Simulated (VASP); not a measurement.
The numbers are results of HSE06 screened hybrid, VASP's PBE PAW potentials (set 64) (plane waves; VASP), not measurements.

Input for VASP

### INCAR
```
# general
SYSTEM   = Zn36HO35
PREC     = Normal
ENCUT    = 400
LREAL    = Auto
LASPH    = .TRUE.
ISYM     = 0

# electronic loop
EDIFF    = 1E-5
NELM     = 50
NELMIN   = 4
ALGO     = Normal
LMAXMIX  = 4

# smearing
ISMEAR   = 0
SIGMA    = 0.05

# functional
GGA      = PE
LHFCALC  = .TRUE.
AEXX     = 0.25
HFSCREEN = 0.2
PRECFOCK = Fast

# spin
ISPIN    = 2
MAGMOM   = 72*0.0139
NUPDOWN  = 1

# ions
ISIF     = 0

# output
LWAVE    = .FALSE.
LCHARG   = .FALSE.
LORBIT   = 10
```

### POSCAR
```
Zn36HO35
1.0
  4.9323206973  -8.5430314063   0.0000000000
  4.9323206973   8.5430314063   0.0000000000
  0.0000000000   0.0000000000  10.5847754337
Zn O H
36 35 1
Cart
  1.6296027455  -0.9380907186   2.6429071438
  1.6423742442   0.9509720654   0.0005300707
  1.6407646558  -0.9465602791   7.9531664083
  1.6306744328   0.9569784700   5.3153745869
  3.2709906223   1.9065937166   2.6428291234
  3.2925673911   3.7980941256   0.0018155324
  3.2856939009   1.8990512502   7.9495249026
  3.2905174383   3.7910761748   5.3001462948
  4.9319885494   4.7459536759   2.6534292309
  4.9327089612   6.6401325157   0.0033127828
  4.9323379427   4.7460000005   7.9467399910
  4.9333714059   6.6440227551   5.3008996101
  3.2891885867  -3.8151963570   2.6432079737
  3.2769418657  -1.9060258271   0.0137829262
  3.2872380280  -3.8014513704   7.9534646142
  3.2331135585  -1.9307262571   5.3201951773
  4.9332125230  -0.9489253259   2.5182230396
  4.9326935423   0.9637737586   0.0135247698
  4.9329015585  -0.9499315472   7.9906998939
  4.9312928051   0.9899450594   5.3118095847
  6.5921834740   1.9066554964   2.6423728117
  6.5731650067   3.7979191515   0.0035423380
  6.5768447043   1.8995777504   7.9502876457
  6.5722631146   3.7937789618   5.3016071483
  4.9305800932  -6.6448822575   2.6422285867
  4.9315085300  -4.7484496387   0.0018556096
  4.9315700588  -6.6445008667   7.9518052199
  4.9318097764  -4.7599216741   5.3163417951
  6.5767207744  -3.8167451060   2.6422010091
  6.5894150092  -1.9061187249   0.0139700354
  6.5771550662  -3.8024666387   7.9529035978
  6.6332567166  -1.9332847250   5.3196666826
  8.2368723942  -0.9390631018   2.6415299513
  8.2209027240   0.9512464445   0.0000771641
  8.2246382254  -0.9476058376   7.9529567376
  8.2301734193   0.9550324119   5.3151410857
  1.6644237208  -0.9466086190   4.6582616248
  1.6432204810   0.9498549487   2.0098229599
  1.6499288539  -0.9534334545   9.9554318046
  1.6453701368   0.9481007713   7.3095591116
  3.2972330282   1.8760921548   4.6577713951
  3.2908121676   3.7972401249   2.0139458421
  3.2950537666   1.8955001598   9.9525157561
  3.2865180729   3.7951860769   7.2981536815
  4.9313429234   4.7458731886   4.6602463707
  4.9335477260   6.6426422670   2.0155309958
  4.9328642030   4.7457164479   9.9469249317
  4.9329009508   6.6472663399   7.2988714468
  3.2982434535  -3.7817613958   4.6589589201
  3.2946092343  -1.8951073802   2.0523117621
  3.2866714898  -3.7909403970   9.9553910204
  3.3053761737  -1.8892100744   7.2872203780
  4.9319660807   0.9430878649   2.0509637920
  4.9334381511  -0.9493491730   9.9905261928
  4.9318854969   0.9277302854   7.2822610667
  6.5642725331   1.8771888836   4.6577378499
  6.5748766995   3.7980670724   2.0152716773
  6.5691588061   1.8960630909   9.9528983481
  6.5782003690   3.7955400685   7.2988421683
  4.9294653951  -6.6443103674   4.6523624976
  4.9318826229  -4.7454914962   2.0115154485
  4.9317193877  -6.6448278119   9.9527965226
  4.9318204495  -4.7426740839   7.3107101508
  6.5652760034  -3.7840952606   4.6577916279
  6.5711835341  -1.8957384326   2.0524552472
  6.5776130815  -3.7912157244   9.9552067987
  6.5599148263  -1.8899500171   7.2860905094
  8.2007681993  -0.9483196933   4.6569295371
  8.2189721791   0.9490816027   2.0094851446
  8.2156206174  -0.9534629946   9.9550997507
  8.2168849147   0.9474841977   7.3098563236
  4.9306204770  -0.9386770764   4.7218578251
```

File KPOINTS:
```
Automatic mesh
0
Gamma
1 1 1
0 0 0
```

POTCAR, in this order: Zn O H (PBE.64 set). Program: vasp_gam. Read from the step before: WAVECAR.

The run wrote:

**OSZICAR**
```
       N       E                     dE             d eps       ncg     rms          rms(c)
DAV:   1    -0.402746130286E+03   -0.40275E+03   -0.23580E+01  1881   0.432E+01    0.103E+01
DAV:   2    -0.402564659233E+03    0.18147E+00   -0.11918E+01  1890   0.143E+01    0.348E+00
DAV:   3    -0.402598780129E+03   -0.34121E-01   -0.97537E-01  2007   0.423E+00    0.195E+00
DAV:   4    -0.402603015834E+03   -0.42357E-02   -0.15371E-01  1746   0.938E-01    0.110E+00
DAV:   5    -0.402598268129E+03    0.47477E-02   -0.65672E-03  1998   0.326E-01    0.652E-01
DAV:   6    -0.402596278271E+03    0.19899E-02   -0.12822E-03  2223   0.168E-01    0.391E-01
DAV:   7    -0.402595741351E+03    0.53692E-03   -0.10242E-03  1764   0.845E-02    0.235E-01
DAV:   8    -0.402595565680E+03    0.17567E-03   -0.22423E-04  1719   0.393E-02    0.137E-01
DAV:   9    -0.402595493134E+03    0.72546E-04   -0.29747E-05  1386   0.428E-02    0.806E-02
DAV:  10    -0.402595468172E+03    0.24962E-04   -0.41126E-05  1413   0.219E-02    0.476E-02
DAV:  11    -0.402595458781E+03    0.93915E-05   -0.15872E-05  1008   0.131E-02
   1 F= -.40259546E+03 E0= -.40259546E+03  d E =-.139378E-16  mag=     1.0000
```

File OUTCAR:
```
------------------------ aborting loop because EDIFF is reached ----------------------------------------
  volume of cell :      892.02
      direct lattice vectors                 reciprocal lattice vectors
     4.932320697 -8.543031406  0.000000000     0.101372159 -0.058527234  0.000000000
     4.932320697  8.543031406  0.000000000     0.101372159  0.058527234  0.000000000
     0.000000000  0.000000000 10.584775434     0.000000000  0.000000000  0.094475316
  FREE ENERGIE OF THE ION-ELECTRON SYSTEM (eV)
  ---------------------------------------------------
  free  energy   TOTEN  =      -402.5954587805 eV

  energy  without entropy=     -402.5954587805  energy(sigma->0) =     -402.59545878

  exchange ACFDT corr.  =         0.00000000  see jH, gK, PRB 81, 115126

 total charge

# of ion       s       p       d       tot
------------------------------------------
    1        0.415   0.448   9.924  10.786
    2        0.414   0.445   9.922  10.782
    3        0.413   0.442   9.920  10.775
    4        0.414   0.445   9.922  10.782
    5        0.415   0.448   9.924  10.787
    6        0.414   0.445   9.922  10.781
    7        0.413   0.442   9.920  10.775
    8        0.414   0.439   9.917  10.770
    9        0.415   0.448   9.924  10.787
   10        0.414   0.445   9.922  10.781
   11        0.414   0.444   9.922  10.780
   12        0.414   0.439   9.917  10.770
   13        0.415   0.448   9.924  10.787
   14        0.415   0.444   9.921  10.781
   15        0.413   0.442   9.921  10.776
   16        0.433   0.435   9.895  10.764
   17        0.438   0.442   9.905  10.785
   18        0.415   0.445   9.922  10.782
   19        0.414   0.445   9.922  10.782
   20        0.432   0.436   9.894  10.762
   21        0.415   0.448   9.924  10.787
   22        0.414   0.445   9.922  10.782
   23        0.413   0.442   9.921  10.776
   24        0.414   0.438   9.917  10.770
   25        0.415   0.447   9.923  10.785
   26        0.414   0.445   9.922  10.782
   27        0.414   0.446   9.922  10.782
   28        0.414   0.445   9.922  10.782
   29        0.415   0.448   9.924  10.786
   30        0.415   0.445   9.921  10.781
   31        0.413   0.442   9.921  10.776
   32        0.433   0.435   9.895  10.764
   33        0.415   0.448   9.924  10.787
   34        0.414   0.446   9.922  10.782
   35        0.413   0.442   9.920  10.775
   36        0.414   0.445   9.922  10.781
   37        1.578   3.486   0.000   5.064
   38        1.577   3.495   0.000   5.071
   39        1.577   3.492   0.000   5.069
   40        1.577   3.493   0.000   5.070
   41        1.578   3.485   0.000   5.063
   42        1.577   3.494   0.000   5.070
   43        1.577   3.492   0.000   5.069
   44        1.577   3.490   0.000   5.067
   45        1.577   3.490   0.000   5.067
   46        1.577   3.493   0.000   5.070
   47        1.577   3.493   0.000   5.070
   48        1.577   3.490   0.000   5.067
   49        1.578   3.485   0.000   5.063
   50        1.577   3.492   0.000   5.069
   51        1.577   3.492   0.000   5.069
   52        1.576   3.489   0.000   5.065
   53        1.577   3.493   0.000   5.070
   54        1.577   3.489   0.000   5.067
   55        1.576   3.489   0.000   5.065
   56        1.578   3.485   0.000   5.063
   57        1.577   3.494   0.000   5.070
   58        1.577   3.492   0.000   5.069
   59        1.577   3.490   0.000   5.067
   60        1.577   3.492   0.000   5.069
   61        1.577   3.495   0.000   5.071
   62        1.577   3.494   0.000   5.070
   63        1.577   3.493   0.000   5.070
   64        1.578   3.485   0.000   5.063
   65        1.577   3.492   0.000   5.069
   66        1.577   3.492   0.000   5.069
   67        1.576   3.489   0.000   5.065
   68        1.578   3.485   0.000   5.063
   69        1.577   3.495   0.000   5.071
   70        1.577   3.492   0.000   5.069
   71        1.577   3.493   0.000   5.069
   72        0.508   0.004   0.000   0.513
--------------------------------------------------
tot         70.692 138.159 357.085 565.936

 magnetization (x)

# of ion       s       p       d       tot
------------------------------------------
    1        0.010   0.000  -0.001   0.010
    2        0.010   0.000  -0.001   0.010
    3        0.009   0.000  -0.001   0.009
    4        0.010   0.000  -0.001   0.010
    5        0.010   0.000  -0.001   0.010
    6        0.010   0.000  -0.001   0.010
    7        0.009   0.000  -0.001   0.009
    8        0.008   0.000  -0.001   0.007
    9        0.010   0.000  -0.001   0.010
   10        0.010   0.000  -0.001   0.010
   11        0.010   0.000  -0.001   0.010
   12        0.008   0.000  -0.001   0.007
   13        0.010   0.000  -0.001   0.010
...
```
(Selected blocks of OUTCAR.)

**OUTCAR**
```
 val. band max:        1.8847752525   @ k =   0.0000   0.0000   0.0000

 cond. band min:       2.2464955853   @ k =   0.0000   0.0000   0.0000


 Fermi energy:         2.1798072535

 spin component 1

 k-point     1 :       0.0000    0.0000    0.0000
  band No.  band energies     occupation
      1     -19.6106      1.00000
      2     -19.3102      1.00000
      3     -19.2703      1.00000
      4     -19.2528      1.00000
      5     -19.2474      1.00000
      6     -19.1915      1.00000
      7     -19.1854      1.00000
      8     -19.1318      1.00000
      9     -19.0890      1.00000
     10     -19.0529      1.00000
     11     -19.0501      1.00000
     12     -18.9909      1.00000
     13     -18.9886      1.00000
     14     -18.9847      1.00000
     15     -18.9631      1.00000
     16     -18.9622      1.00000
     17     -18.9538      1.00000
     18     -18.9348      1.00000
     19     -18.8910      1.00000
     20     -18.8904      1.00000
     21     -18.8899      1.00000
     22     -18.8809      1.00000
     23     -18.8682      1.00000
     24     -18.8298      1.00000
     25     -18.8275      1.00000
     26     -18.7648      1.00000
     27     -18.7608      1.00000
     28     -18.7596      1.00000
     29     -18.7270      1.00000
     30     -18.7261      1.00000
     31     -18.7195      1.00000
     32     -18.7186      1.00000
     33     -18.7100      1.00000
     34     -18.6965      1.00000
     35     -18.6847      1.00000
     36      -7.4241      1.00000
     37      -7.2773      1.00000
     38      -7.2729      1.00000
     39      -7.2714      1.00000
     40      -7.2577      1.00000
     41      -7.2574      1.00000
     42      -7.2284      1.00000
     43      -7.2277      1.00000
     44      -7.1793      1.00000
     45      -7.1694      1.00000
     46      -7.1671      1.00000
     47      -7.1516      1.00000
     48      -7.1344      1.00000
     49      -7.1306      1.00000
...
```

The supercell is sampled at Γ alone, which is coarse: total energies, pressure and levels can be off, energies of defects by several tenths of an eV.

The cell is a supercell with a defect, built from ZnO (wurtzite): H_O. The cell's shape comes from a PBE relaxation.
